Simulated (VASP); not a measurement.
All values below come from LDA (Ceperley-Alder, Perdew-Zunger), VASP's LDA PAW potentials (set 64) (plane waves; VASP).

Input for VASP

**POSCAR**
```
Si
1
   -0.0000000000     2.7193563782     2.7193563782
    2.7193563782    -0.0000000000     2.7193563782
    2.7193563782     2.7193563782     0.0000000000
Si
2
Direct
  0.0000000000   0.0000000000   0.0000000000
  0.2500000000   0.2500000000   0.2500000000
```

### INCAR
```
# general
SYSTEM = Si
PREC   = Accurate
ENCUT  = 400   # plane-wave cut-off (eV)
LREAL  = .FALSE.   # projection in real space or not
LASPH  = .TRUE.   # aspherical one-centre terms

# electronic loop
EDIFF  = 1E-8
NELM   = 100
ALGO   = Normal   # blocked Davidson

# smearing
ISMEAR = 0   # Gaussian
SIGMA  = 0.05   # width (eV)

# ions
IBRION = 1   # quasi-Newton
NSW    = 30
ISIF   = 2
EDIFFG = -0.001   # ionic stop

# output
LWAVE  = .FALSE.
LCHARG = .FALSE.
```

KPOINTS:
```
Automatic mesh
0
Gamma
8 8 8
0 0 0
```

POTCAR, in this order: Si (LDA.64 set). Program: vasp_std.

The run wrote:

### OUTCAR
```
 ion  position               nearest neighbor table
   1  0.000  0.000  0.000-   2 2.36   2 2.36   2 2.36   2 2.36
   2  0.250  0.250  0.250-   1 2.36   1 2.36   1 2.36   1 2.36
  LATTYP: Found a face centered cubic cell.
 ALAT       =     5.4387127564
 Subroutine PRICEL returns:
 Original cell was already a primitive cell.
 Subroutine GETGRP returns: Found 48 space group operations
The static configuration has the point symmetry T_d .
 The point group associated with its full space group is O_h .
The dynamic configuration has the point symmetry T_d .
 Subroutine INISYM returns: Found 48 space group operations
 Subroutine IBZKPT returns following result:
 Found     29 irreducible k-points:

 Following reciprocal coordinates:
            Coordinates               Weight
  0.000000  0.000000  0.000000      1.000000
  0.125000  0.000000  0.000000      8.000000
  0.250000  0.000000  0.000000      8.000000
  0.375000  0.000000  0.000000      8.000000
  0.500000  0.000000  0.000000      4.000000
  0.125000  0.125000  0.000000      6.000000
  0.250000  0.125000  0.000000     24.000000
  0.375000  0.125000  0.000000     24.000000
...
```

File OSZICAR:
```
       N       E                     dE             d eps       ncg     rms          rms(c)
DAV:   1     0.515158334813E+01    0.51516E+01   -0.29318E+03   464   0.629E+02
DAV:   2    -0.119211426536E+02   -0.17073E+02   -0.16767E+02   696   0.782E+01
DAV:   3    -0.121683315203E+02   -0.24719E+00   -0.24719E+00   560   0.120E+01
DAV:   4    -0.121696278866E+02   -0.12964E-02   -0.12964E-02   784   0.919E-01
DAV:   5    -0.121696283697E+02   -0.48307E-06   -0.48306E-06   592   0.193E-02    0.497E+00
DAV:   6    -0.119920315886E+02    0.17760E+00   -0.11941E-01   584   0.172E+00    0.298E+00
DAV:   7    -0.119106129195E+02    0.81419E-01   -0.21129E-01   560   0.234E+00    0.230E-01
DAV:   8    -0.119106488238E+02   -0.35904E-04   -0.61122E-03   512   0.581E-01    0.660E-02
DAV:   9    -0.119106317798E+02    0.17044E-04   -0.19500E-04   656   0.945E-02    0.576E-02
DAV:  10    -0.119106365397E+02   -0.47599E-05   -0.99436E-06   608   0.233E-02    0.302E-02
DAV:  11    -0.119106364903E+02    0.49420E-07   -0.58152E-07   664   0.528E-03    0.332E-03
DAV:  12    -0.119106364931E+02   -0.28277E-08   -0.58128E-09   536   0.627E-04
   1 F= -.11910636E+02 E0= -.11910636E+02  d E =-.119106E+02
```

### OUTCAR
```
------------------------ aborting loop because EDIFF is reached ----------------------------------------
  FORCE on cell =-STRESS in cart. coord.  units (eV):
  Direction    XX          YY          ZZ          XY          YZ          ZX
  --------------------------------------------------------------------------------------
  Total       -0.4618094     -0.4618094     -0.4618094     -0.0000000      0.0000000      0.0000000
  in kB      -18.3969124    -18.3969124    -18.3969124     -0.0000000      0.0000000      0.0000000
  external PRESSURE =     -18.3969124 kB  Pullay stress =       0.0000000 kB
  volume of cell :       40.22
      direct lattice vectors                 reciprocal lattice vectors
     0.000000000  2.719356378  2.719356378    -0.183867037  0.183867037  0.183867037
     2.719356378  0.000000000  2.719356378     0.183867037 -0.183867037  0.183867037
     2.719356378  2.719356378  0.000000000     0.183867037  0.183867037 -0.183867037
 POSITION                                       TOTAL-FORCE (eV/Angst)
 -----------------------------------------------------------------------------------
      0.00000      0.00000      0.00000         0.000000      0.000000      0.000000
      1.35968      1.35968      1.35968        -0.000000     -0.000000     -0.000000
 -----------------------------------------------------------------------------------
    total drift:                                0.000000      0.000000     -0.000000
  FREE ENERGIE OF THE ION-ELECTRON SYSTEM (eV)
  ---------------------------------------------------
  free  energy   TOTEN  =       -11.9106364931 eV

  energy  without entropy=      -11.9106364931  energy(sigma->0) =      -11.91063649

 reached required accuracy - stopping structural energy minimisation
```
(Selected blocks of OUTCAR.)

The compound is Si in the diamond structure. This cell is one point of a volume scan, at 1.02 of the reference volume.
